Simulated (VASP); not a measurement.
Here is the system:

```xyz
2
Lattice="0.0000 2.6340 2.6340 2.6340 0.0000 2.6340 2.6340 2.6340 0.0000" Properties=species:S:1:pos:R:3 pbc="T T T"
Mg     0.0000     0.0000     0.0000
S      2.6340     2.6340     2.6340
```

Computed with TPSS meta-GGA, VASP's PBE PAW potentials (set 64) (plane waves; VASP 6.6.1). Numerical set-up: 520 eV cut-off, 9×9×9 Γ-centred mesh, Gaussian smearing of 0.050 eV, potentials Mg S.

The job: MgS (rock salt), 2 atoms, TPSS, static run, 520 eV, 9×9×9 Γ-centred mesh. Roughly how much core time does it take on a busy server core?

About 50 core-seconds (one run on a shared machine, a rough figure). It had 35 irreducible k-points, 8 bands, up to 1002 plane waves and 22 electronic steps.

The compound is MgS in the rock salt structure. This cell is one point of a volume scan, at 1.03 of the reference volume.
